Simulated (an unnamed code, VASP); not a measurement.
# Zr23Si7O60 (undercooled, nearly rigid 77ZrO2-23SiO2 (mol %) at 1800 K) in two plane-wave programs, part 2 of 2

One calculation is typed for both programs; each brings its own data sets. How far apart do they land? Of the first pair: The structure shown is the start of the unnamed-code relaxation below; VASP solves that cell, so the two are compared at the walk's first step.

VASP 6.6.1 and the unnamed code.

So far: The structure; the unnamed code: relaxation, PBE.

## Step 3: VASP: single point, PBE, start cell, pair 1

Level of this step: PBE; plane waves and PAW (Zr_sv, Si, O) (VASP).

The same cell, functional, mesh and smearing now go to VASP, with its own data sets.

Lines of VASP's logs that name or quote its potential files are left out.

Contents of INCAR:

```
SYSTEM = Zr23Si7O60
PREC = Accurate
ENCUT = 520
EDIFF = 1E-06
NELM = 120
ISMEAR = 0
SIGMA = 0.025
LREAL = Auto
ALGO = Normal
GGA = PE
NBANDS = 400
LASPH = .TRUE.
LORBIT = 11
LWAVE = .FALSE.
LCHARG = .FALSE.
ISIF = 2
GGA_COMPAT = .FALSE.
EFERMI = MIDGAP
NCORE = 2
```

Contents of POSCAR:

```
Zr23Si7O60
1.0
   10.9041800000      0.1248300000      0.3559600000
    0.1248300000     11.0994200000     -0.0108100000
    0.3559600000     -0.0108100000     10.5998000000
Zr Si O
23 7 60
Direct
    0.1795794896      0.8298864641      0.3214917223
    0.0004557553      0.3326708004      0.4171903187
    0.2956935407      0.6667661570      0.6317338695
    0.4731357702      0.8155376328      0.4122340566
    0.1410696455      0.1133216050      0.1955423551
    0.7035058696      0.7237756664      0.6391067818
    0.4653871174      0.7367674294      0.8497146416
    0.0158569331      0.4771476962      0.7254489266
    0.9853501743      0.8089213225      0.7177398811
    0.9594701223      0.8811704859      0.0603117482
    0.6849507101      0.9530304261      0.8776474277
    0.3961980024      0.5641496077      0.1749153584
    0.4439657647      0.0036711755      0.1173140655
    0.4353381283      0.1189564756      0.6004757599
    0.8062091204      0.1896588166      0.6606796367
    0.2317064320      0.0027324549      0.8374263020
    0.8537002905      0.7122658472      0.3705085415
    0.5210535308      0.2402579194      0.8479804311
    0.0855752061      0.5741116498      0.1562147207
    0.6302644875      0.7491741607      0.1271580243
    0.0187170487      0.2688065024      0.9465974148
    0.8155503550      0.4648239159      0.1370046078
    0.7159043186      0.9874056627      0.3789543722
    0.4251574050      0.3870014759      0.5517410193
    0.2887302610      0.4616700480      0.8984239542
    0.1139009444      0.0622310687      0.5408902562
    0.7090908924      0.5031804127      0.8350187160
    0.7074598407      0.4366107748      0.4476020640
    0.3323975307      0.2756857862      0.3094831920
    0.8575936877      0.1645485165      0.1708154607
    0.8053194035      0.8142257023      0.7827072478
    0.0169383450      0.1814184427      0.5507775392
    0.0569954079      0.4470041004      0.5458823779
    0.8377226776      0.2813236111      0.0741754886
    0.6092638017      0.1646336389      0.6745887797
    0.9325916444      0.3161674203      0.7761705361
    0.3525756799      0.8848698577      0.2547842982
    0.5220763567      0.8653637774      0.9904541862
    0.4798893451      0.7128183597      0.5897266133
    0.9619590368      0.4709404434      0.2818800286
    0.4109420582      0.3050943561      0.6816184395
    0.3530411993      0.1470709610      0.2287233053
    0.6747397076      0.8079267357      0.4575325328
    0.3968270554      0.2656396758      0.4516422014
    0.0511275970      0.8910985030      0.8842556836
    0.0117086355      0.7061837488      0.0639791355
    0.3100531739      0.8173543847      0.7829363831
    0.8538497409      0.8818832698      0.2848163932
    0.1018439267      0.6565757306      0.7051779486
    0.5855467810      0.8560619592      0.7479219228
    0.4948141091      0.6451901641      0.0281458589
    0.1617987177      0.4095123360      0.8368868240
    0.7168695444      0.5243164265      0.9893668727
    0.9521612520      0.0815620308      0.0693362484
    0.2501807535      0.5230296079      0.0421233994
    0.8039043488      0.0797818188      0.8125157691
    0.5649005832      0.1048778242      0.9805328136
    0.5850290070      0.9009321270      0.2361923952
    0.3284867404      0.5012290438      0.5417828776
    0.7459576490      0.5765899151      0.4839527021
    0.3980099405      0.3609629714      0.9309162806
    0.8359137562      0.5517113279      0.7514209833
    0.0371505912      0.7032868834      0.3250701340
    0.1460615963      0.2505725099      0.0779275650
    0.3953302460      0.3934592689      0.2422528293
    0.1029627370      0.9249336877      0.1739417647
    0.1798929646      0.2806433610      0.3362232358
    0.2469581653      0.6556961222      0.2381536299
    0.7937587656      0.0627029350      0.5227675474
    0.5106462806      0.6705384018      0.2804183919
    0.2793529830      0.7867020074      0.4817417084
    0.1450037143      0.0200022186      0.3898093079
    0.3467534745      0.5758099652      0.8086845166
    0.8105959354      0.3378191146      0.5072088243
    0.7290879325      0.1141619213      0.2352599058
    0.7664387926      0.8664269797      0.0288160647
    0.9601869924      0.1904661440      0.2797289361
    0.7715828994      0.6493655348      0.2032837405
    0.6682555122      0.3614622881      0.8085185735
    0.7070812205      0.4103198892      0.2939624263
    0.0544236039      0.9437761124      0.6162030976
    0.8876819303      0.7489258134      0.5598045839
    0.5695516803      0.4188878727      0.5189239950
    0.5139414406      0.9970257980      0.4683989560
    0.2855392568      0.0153982302      0.0236160966
    0.9862495522      0.4627358082      0.0289191101
    0.2483976743      0.0739659620      0.6093209245
    0.6095177556      0.6079364315      0.7796380925
    0.4026445558      0.0862376082      0.7908929293
    0.1130068280      0.1371544890      0.8456911196
```

Contents of KPOINTS:

```
Automatic mesh
0
Gamma
1 1 1
0 0 0
```

The projector-augmented-wave data sets are Zr_sv, Si and O (PBE family, release 64).

The run is started by

```
mpirun -np 8 vasp_gam
```

Numbers of over 12 decimals in the logs are rounded to 6 here.

The log of the run:

```text
[banner, memory and clock lines left out]
running    8 mpi-ranks, on    1 nodes
[...]
LDA part: xc-table for (Slater+PW92), standard interpolation
 POSCAR, INCAR and KPOINTS ok, starting setup
[...]
entering main loop
       N       E                     dE             d eps       ncg     rms          rms(c)
DAV:   1     0.856147543611E+04    0.85615E+04   -0.41024E+05   808   0.173E+03
DAV:   2    -0.866979445621E+02   -0.86482E+04   -0.83521E+04   968   0.496E+02
DAV:   3    -0.922964517580E+03   -0.83627E+03   -0.83189E+03   960   0.155E+02
DAV:   4    -0.976081160302E+03   -0.53117E+02   -0.53045E+02  1392   0.327E+01
[...]
DAV:  16    -0.812882933291E+03   -0.87935E-05   -0.37483E-05  1088   0.103E-02    0.134E-02
DAV:  17    -0.812882938500E+03   -0.52093E-05   -0.16502E-05   856   0.878E-03    0.715E-03
DAV:  18    -0.812882939338E+03   -0.83822E-06   -0.60274E-06   832   0.567E-03
   1 F= -.81288294E+03 E0= -.81288294E+03  d E =0.000000E+00
```

Parts of OUTCAR (step 3):

```text
  FREE ENERGIE OF THE ION-ELECTRON SYSTEM (eV)
  ---------------------------------------------------
  free  energy   TOTEN  =      -812.8829393382 eV

  energy  without entropy=     -812.8829393382  energy(sigma->0) =     -812.88293934
```

The run ends at a pressure of -9.44 GPa, with forces up to 0.85 eV/Å.

## Step 4: Comparison

Known differences besides the potentials themselves: the cutoff is 420 eV in the unnamed code and 520 eV in VASP (PREC = Accurate, projectors in real space). Total energies have different zeros and are not compared.

Forces on 8 of the 90 atoms, those with the largest forces and the largest differences (eV/Å; atoms numbered as in POSCAR):

```tsv
atom	unnamed code x, y, z	VASP x, y, z
Zr5	-0.157, 0.385, -0.223	-0.139, 0.339, -0.188
Zr15	-0.299, -0.682, -0.050	-0.278, -0.632, -0.054
Zr16	-0.061, 0.633, 0.300	-0.038, 0.577, 0.286
O41	0.269, 0.044, -0.757	0.269, 0.026, -0.709
O59	0.564, -0.249, 0.383	0.542, -0.223, 0.374
O64	-0.589, -0.678, 0.075	-0.562, -0.629, 0.061
O75	0.877, -0.078, 0.062	0.828, -0.085, 0.077
O80	0.418, 0.390, 0.467	0.412, 0.377, 0.434
```

The forces differ by 17 meV/Å r.m.s., which is 6.9 % of the r.m.s. force of 0.249 eV/Å (both taken over all components).

## Step 5: unnamed code: relaxation, PBE

This run makes the geometry at which the two programs are then compared.

The structure compared here is the end of the unnamed-code relaxation.

This is the run of step 2 again, met here at its other cell.

## Step 6: VASP: single point, PBE, relaxed atoms in a fixed cell, pair 2

The same cell, functional, mesh and smearing now go to VASP, with its own data sets.

INCAR: that of step 3 with these lines changed.

```diff
@@ -2,3 +2,3 @@
 PREC = Accurate
-ENCUT = 520
+ENCUT = 600
 EDIFF = 1E-06
```

Contents of POSCAR:

```
Zr23Si7O60
1.0
   10.9041800000      0.1248300000      0.3559600000
    0.1248300000     11.0994200000     -0.0108100000
    0.3559600000     -0.0108100000     10.5998000000
Zr Si O
23 7 60
Direct
    0.1854600000      0.8307900000      0.3177400000
    0.9993000000      0.3348700000      0.4209500000
    0.3019700000      0.6704900000      0.6331700000
    0.4740600000      0.8150000000      0.4136700000
    0.1186800000      0.1120200000      0.2092300000
    0.7036600000      0.7244600000      0.6400200000
    0.4683100000      0.7358600000      0.8563900000
    0.0139800000      0.4798100000      0.7275300000
    0.9856300000      0.8081000000      0.7134900000
    0.9652900000      0.8805400000      0.0558100000
    0.6870300000      0.9468100000      0.8803700000
    0.3954800000      0.5663800000      0.1770700000
    0.4356900000      0.0055800000      0.1085200000
    0.4299200000      0.1231600000      0.5905400000
    0.7942600000      0.1786200000      0.6470600000
    0.2332900000      0.0059200000      0.8261700000
    0.8559700000      0.7121400000      0.3722200000
    0.5176300000      0.2418500000      0.8378500000
    0.0885700000      0.5778600000      0.1617700000
    0.6310100000      0.7504000000      0.1328800000
    0.0331400000      0.2824300000      0.9479100000
    0.8215900000      0.4667500000      0.1383900000
    0.7118700000      0.9813200000      0.3711800000
    0.4274100000      0.3889100000      0.5438300000
    0.2903200000      0.4669600000      0.8999700000
    0.1093100000      0.0616100000      0.5408200000
    0.7088500000      0.5022000000      0.8373200000
    0.7104300000      0.4377800000      0.4468200000
    0.3249600000      0.2741100000      0.3050300000
    0.8561500000      0.1667500000      0.1752500000
    0.8073600000      0.8154000000      0.7776100000
    0.0118400000      0.1772600000      0.5478600000
    0.0542800000      0.4409500000      0.5525800000
    0.8510400000      0.2821500000      0.0787800000
    0.6049100000      0.1708400000      0.6631900000
    0.9430500000      0.3234300000      0.7888100000
    0.3544300000      0.8880500000      0.2534500000
    0.5302300000      0.8622200000      0.9959800000
    0.4805700000      0.7143200000      0.5872800000
    0.9695800000      0.4734500000      0.2877900000
    0.4145500000      0.3059500000      0.6701900000
    0.3506300000      0.1482100000      0.2244800000
    0.6737300000      0.8074400000      0.4623500000
    0.3924600000      0.2706200000      0.4448100000
    0.0470500000      0.8880700000      0.8819400000
    0.0137300000      0.7084300000      0.0734600000
    0.3184500000      0.8146400000      0.7809700000
    0.8500000000      0.8784700000      0.2913800000
    0.1017200000      0.6593200000      0.7020000000
    0.5875300000      0.8493900000      0.7556100000
    0.4975500000      0.6442600000      0.0335000000
    0.1607200000      0.4175900000      0.8448800000
    0.7258800000      0.5166100000      0.9890500000
    0.9489000000      0.0722000000      0.0916200000
    0.2543200000      0.5249900000      0.0433100000
    0.7897400000      0.0773600000      0.8019900000
    0.5555400000      0.1024000000      0.9684400000
    0.5878700000      0.8964300000      0.2415200000
    0.3356600000      0.5051500000      0.5457300000
    0.7467600000      0.5757700000      0.4846700000
    0.3934700000      0.3596100000      0.9193400000
    0.8344600000      0.5462300000      0.7525500000
    0.0379300000      0.7088500000      0.3267200000
    0.1433500000      0.2382100000      0.0867700000
    0.3773000000      0.3969800000      0.2417000000
    0.1105200000      0.9251300000      0.1708300000
    0.1748600000      0.2728600000      0.3405000000
    0.2482200000      0.6589000000      0.2358900000
    0.7858400000      0.0569900000      0.5171000000
    0.5084400000      0.6727700000      0.2803700000
    0.2832000000      0.7830800000      0.4778500000
    0.1362500000      0.0129100000      0.3935100000
    0.3475800000      0.5789300000      0.8116400000
    0.8093500000      0.3380900000      0.5080400000
    0.7301400000      0.1147500000      0.2373100000
    0.7727600000      0.8646000000      0.0280400000
    0.9525900000      0.1954600000      0.2872300000
    0.7721100000      0.6491400000      0.2052000000
    0.6586100000      0.3660200000      0.8119300000
    0.7188100000      0.4136200000      0.2944400000
    0.0564600000      0.9469600000      0.6238800000
    0.8857100000      0.7472900000      0.5602700000
    0.5698900000      0.4175000000      0.5053500000
    0.5090000000      0.9949500000      0.4696100000
    0.2990100000      0.0002000000      0.0021400000
    0.9935600000      0.4656600000      0.0410900000
    0.2439300000      0.0787600000      0.6026000000
    0.6137300000      0.6109900000      0.7856400000
    0.3981800000      0.0909500000      0.7765200000
    0.1195200000      0.1385000000      0.8572000000
```

KPOINTS is that of step 3.

The run is started by

```
mpirun -np 8 vasp_gam
```

The log of the run:

```text
[... set-up lines as in an earlier step ...]
 entering main loop
       N       E                     dE             d eps       ncg     rms          rms(c)
DAV:   1     0.925434099157E+04    0.92543E+04   -0.44292E+05   800   0.193E+03
DAV:   2     0.300093988968E+02   -0.92243E+04   -0.88760E+04   944   0.525E+02
DAV:   3    -0.917376825264E+03   -0.94739E+03   -0.94205E+03   960   0.166E+02
DAV:   4    -0.975802148410E+03   -0.58425E+02   -0.58338E+02  1368   0.357E+01
[...]
DAV:  16    -0.814105557003E+03   -0.79985E-05   -0.38868E-05  1088   0.113E-02    0.133E-02
DAV:  17    -0.814105561355E+03   -0.43519E-05   -0.17626E-05   864   0.981E-03    0.722E-03
DAV:  18    -0.814105561996E+03   -0.64069E-06   -0.69458E-06   864   0.609E-03
   1 F= -.81410556E+03 E0= -.81410556E+03  d E =0.000000E+00
```

OUTCAR, selected parts (step 6):

```text
  FREE ENERGIE OF THE ION-ELECTRON SYSTEM (eV)
  ---------------------------------------------------
  free  energy   TOTEN  =      -814.1055619957 eV

  energy  without entropy=     -814.1055619957  energy(sigma->0) =     -814.10556200

[... 1 further part left out ...]
```

The run ends at a pressure of -4.60 GPa, with forces up to 0.094 eV/Å.

## Step 7: Side by side

What differs besides the data sets and the points named for the pairs above, as far as they apply: the cutoff is 420 eV in the unnamed code and 600 eV in VASP (PREC = Accurate, projectors in real space). Total energies have different zeros and are not compared.

Both answers:

```tsv
quantity	unnamed code	VASP	difference
pressure (GPa)	-4.64	-4.60	-0.04
gap on the k mesh (eV)	3.672	3.669	+0.003
```

Forces on 7 of the 90 atoms, those with the largest forces and the largest differences (eV/Å; atoms numbered as in POSCAR):

```tsv
atom	unnamed code x, y, z	VASP x, y, z
Zr5	0.007, -0.009, 0.002	0.035, -0.066, 0.054
Zr8	-0.003, 0.008, -0.005	0.013, 0.062, 0.038
Zr13	0.008, 0.002, -0.001	0.061, 0.015, 0.053
Zr15	-0.012, -0.012, 0.002	0.029, 0.070, 0.015
Zr16	0.015, -0.006, -0.002	0.039, -0.081, -0.029
O64	0.000, 0.010, -0.007	0.034, 0.061, -0.036
O90	-0.007, 0.010, 0.002	-0.046, 0.059, 0.008
```

The forces differ by 21 meV/Å r.m.s., where the r.m.s. force is 0.005 eV/Å in the unnamed code and 0.022 eV/Å in VASP: the atoms lie near their places of rest in the unnamed code, so a percentage would say little (all taken over all components). A gap on the mesh is an upper bound, since the band edges may lie between its points.

## Step 8: Summary of results

```yaml
r_m_s_force_difference_single_point_pbe_start_cell_pair_1: 6.9 % of the r.m.s. force
r_m_s_force_difference_single_point_pbe_relaxed_atoms_in_a_fixed_cell_pair_2: 21 meV/Å
```

**Reading.** The r.m.s. force difference is 6.9 % of the r.m.s. force (single point, PBE, start cell, pair 1), beyond the 3 % picked in this series as the mark of a large difference. What causes the difference of the single point, PBE, start cell, pair 1 pair stays open here. What causes the difference of the single point, PBE, relaxed atoms in a fixed cell, pair 2 pair stays open here. How closely two codes agree says nothing of how well the functional describes the real material.

[Lines on the potential files, build, host, timing and source positions are cut from VASP's logs without a mark.]

[Logs are printed without paths, hosts, clocks, repeated set-up lines and the standing remarks that a program may print on its own settings, such as how far it seeks lower states.]

[Hosts, paths, dates, database ids (printed as entryN), source tags and the programs' standing remarks are cut or masked in the printed files.]

[VASP runs that did not converge can be left out without a line of their own.]
